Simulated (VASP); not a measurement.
All values below come from modified Becke-Johnson potential (mBJ), VASP's PBE PAW potentials (set 64) (plane waves; VASP).

Input for VASP

**POSCAR**
```
BAs
1.0
  3.4144475333   0.0000000000   0.0000000000
  0.0000000000   3.4144475333   0.0000000000
  0.0000000000   0.0000000000   4.7505703224
B As
2 2
Cart
  0.0000000000   0.0000000000   0.0000000000
  1.7072237667   1.7072237667   2.3752851612
  1.7072237667   0.0000000000   1.1876425806
  0.0000000000   1.7072237667   3.5629277418
```

File KPOINTS:
```
Automatic mesh
0
Gamma
7 7 5
0 0 0
```

### INCAR
```
SYSTEM = BAs
PREC = Accurate
ENCUT = 520
EDIFF = 1E-6
NELM = 200
ALGO = Normal
LREAL = .FALSE.
LASPH = .TRUE.
ISMEAR = 0
SIGMA = 0.05
METAGGA = MBJ
LMIXTAU = .TRUE.
LMAXMIX = 4
LWAVE = .FALSE.
LCHARG = .FALSE.
LORBIT = 11
ISIF = 0
```

File KPOINTS_OPT:
```
k-points along high-symmetry lines
15
Line-mode
Reciprocal
  0.000000   0.000000   0.000000 ! GAMMA
  0.500000   0.500000   0.000000 ! S

  0.000000   0.000000   0.000000 ! GAMMA
  0.000000   0.000000   0.500000 ! Z

  0.000000   0.000000   0.000000 ! GAMMA
  0.500000   0.000000   0.000000 ! X

  0.000000   0.000000   0.000000 ! GAMMA
  0.000000   0.500000   0.000000 ! Y

  0.000000   0.000000   0.000000 ! GAMMA
  0.500000   0.000000   0.500000 ! U

  0.000000   0.000000   0.000000 ! GAMMA
  0.000000   0.500000   0.500000 ! T

  0.500000   0.500000   0.000000 ! S
  0.500000   0.500000   0.500000 ! R

  0.000000   0.000000   0.500000 ! Z
  0.500000   0.500000   0.500000 ! R
```

POTCAR, in this order: B As (PBE.64 set). Program: vasp_std. Read from the step before: WAVECAR.

The resulting files:

**OSZICAR**
```
       N       E                     dE             d eps       ncg     rms          rms(c)
DAV:   1     0.231054503262E+03    0.23105E+03   -0.22023E+00   720   0.188E+01    0.163E+00
DAV:   2     0.230894794959E+03   -0.15971E+00   -0.20568E+00   720   0.142E+01    0.339E+00
DAV:   3     0.230838247749E+03   -0.56547E-01   -0.62926E-02   924   0.179E+00    0.390E+00
DAV:   4     0.231119527137E+03    0.28128E+00   -0.87661E-03   840   0.876E-01    0.349E+00
DAV:   5     0.231867355500E+03    0.74783E+00   -0.79606E-02   788   0.220E+00    0.252E+00
DAV:   6     0.232147476790E+03    0.28012E+00   -0.20907E-02   780   0.980E-01    0.211E+00
DAV:   7     0.232226677977E+03    0.79201E-01   -0.24458E-03   864   0.482E-01    0.188E+00
DAV:   8     0.232209361340E+03   -0.17317E-01   -0.76005E-03   872   0.596E-01    0.136E+00
DAV:   9     0.232221945481E+03    0.12584E-01   -0.29046E-03   904   0.378E-01    0.922E-01
DAV:  10     0.232251252947E+03    0.29307E-01   -0.24136E-03   924   0.322E-01    0.512E-01
DAV:  11     0.232250100192E+03   -0.11528E-02   -0.37328E-03   836   0.483E-01    0.280E-02
DAV:  12     0.232247051030E+03   -0.30492E-02   -0.96629E-04   824   0.253E-01    0.445E-02
DAV:  13     0.232242690334E+03   -0.43607E-02   -0.14367E-04   780   0.109E-01    0.660E-03
DAV:  14     0.232243665985E+03    0.97565E-03   -0.16155E-05   876   0.340E-02    0.164E-02
DAV:  15     0.232239876588E+03   -0.37894E-02   -0.69044E-06   784   0.255E-02    0.116E-02
DAV:  16     0.232241013133E+03    0.11365E-02   -0.12836E-06   520   0.119E-02    0.323E-03
DAV:  17     0.232241367649E+03    0.35452E-03   -0.28506E-07   412   0.597E-03    0.221E-03
DAV:  18     0.232241297215E+03   -0.70435E-04   -0.27313E-08   392   0.156E-03    0.176E-03
DAV:  19     0.232241477202E+03    0.17999E-03   -0.34694E-08   396   0.172E-03    0.124E-04
DAV:  20     0.232241476726E+03   -0.47601E-06   -0.48489E-09   388   0.731E-04
   1 F= 0.23224148E+03 E0= 0.23224148E+03  d E =-.466943E-11
       N       E                     dE             ncg
       N       E                     dE             ncg
       N       E                     dE             ncg
       N       E                     dE             ncg
```

**OUTCAR**
```
------------------------ aborting loop because EDIFF is reached ----------------------------------------
  volume of cell :       55.38
      direct lattice vectors                 reciprocal lattice vectors
     3.414447533  0.000000000  0.000000000     0.292873149  0.000000000  0.000000000
     0.000000000  3.414447533  0.000000000     0.000000000  0.292873149  0.000000000
     0.000000000  0.000000000  4.750570322     0.000000000  0.000000000  0.210501041
  FREE ENERGIE OF THE ION-ELECTRON SYSTEM (eV)
  ---------------------------------------------------
  free  energy   TOTEN  =       232.2414767257 eV

  energy  without entropy=      232.2414767257  energy(sigma->0) =      232.24147673

     CMBJ =    1.0000

     CMBJA=   -0.0120

     CMBJB=    1.0230

     CMBJE=    0.5000

    CMBJ =    1.2124

 total charge

# of ion       s       p       d       tot
------------------------------------------
    1        0.665   1.137   0.000   1.801
    2        0.665   1.137   0.000   1.801
    3        1.197   1.694   0.098   2.989
    4        1.197   1.694   0.098   2.989
--------------------------------------------------
tot          3.724   5.660   0.197   9.581
```
(Selected blocks of OUTCAR.)

OUTCAR:
```
 val. band max:        5.8400027351   @ k =   0.0000   0.0000   0.0000

 cond. band min:       7.3666859178   @ k =   0.0000   0.0000   0.2000


 Fermi energy:         6.0462830535

 k-point     1 :       0.0000    0.0000    0.0000
  band No.  band energies     occupation
      1      -9.3827      2.00000
      2      -5.1144      2.00000
      3      -2.6555      2.00000
      4       1.7538      2.00000
      5       1.7538      2.00000
      6       5.6701      2.00000
      7       5.6701      2.00000
      8       5.8400      2.00000
      9       7.5757      0.00000
     10       7.7544      0.00000
     11       9.4367      0.00000
     12       9.5367      0.00000

 k-point     2 :       0.1429    0.0000    0.0000
  band No.  band energies     occupation
      1      -9.1647      2.00000
      2      -5.0971      2.00000
      3      -2.5435      2.00000
      4       0.8856      2.00000
      5       1.9429      2.00000
      6       4.2652      2.00000
      7       4.9764      2.00000
      8       5.5212      2.00000
      9       7.8537      0.00000
     10       9.2948      0.00000
     11       9.7766      0.00000
     12       9.8289      0.00000

 k-point     3 :       0.2857    0.0000    0.0000
  band No.  band energies     occupation
      1      -8.5242      2.00000
      2      -5.3534      2.00000
      3      -2.2133      2.00000
      4       0.0739      2.00000
      5       2.0423      2.00000
      6       2.4865      2.00000
      7       3.3136      2.00000
      8       5.0366      2.00000
      9       8.4205      0.00000
     10      10.1638      0.00000
     11      10.4896      0.00000
     12      11.2027      0.00000

 k-point     4 :       0.4286    0.0000    0.0000
  band No.  band energies     occupation
      1      -7.5157      2.00000
      2      -6.3064      2.00000
      3      -1.3963      2.00000
      4       0.0715      2.00000
      5       0.4864      2.00000
      6       1.6981      2.00000
...
```

mBJ is a potential without an energy functional, so only the levels count.

The compound is BAs in the zinc blende structure. This cell is a film held at an in-plane strain of +1 % and +1 %.
